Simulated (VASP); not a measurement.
Consider the following.

```
CELL_PARAMETERS angstrom
      1.90973    -3.30776     0.00000
      1.90973     3.30776     0.00000
      0.00000     0.00000     6.26243
ATOMIC_POSITIONS crystal
  Zn 0.66667 0.33333 0.50023
  Zn 0.33333 0.66667 0.00023
  S  0.66667 0.33333 0.87477
  S  0.33333 0.66667 0.37477
```

Computed with optB86b-vdW, VASP's PBE PAW potentials (set 64) (plane waves; VASP). Settings: 520 eV cut-off, 8×8×4 Γ-centred mesh, tetrahedra with Blöchl corrections, potentials Zn S.

The cores are frozen, which limits the accuracy of field gradients.

Task: Give the principal components of the electric field gradient (V/Å²) and the asymmetry η at each nucleus.

Result: 
```tsv
atom	Vxx	Vyy	Vzz	η
Zn1	-0.3	-0.3	0.6	0.02
Zn2	-0.3	-0.3	0.6	0.02
S3	-1.2	-1.2	2.5	0.00
S4	-1.2	-1.2	2.5	0.00
```

The compound is ZnS in the wurtzite structure, the high-temperature form. It was relaxed first. Every atom sits on a threefold axis, so η is zero by symmetry; the 0.02 at Zn is numerical noise on a small gradient.
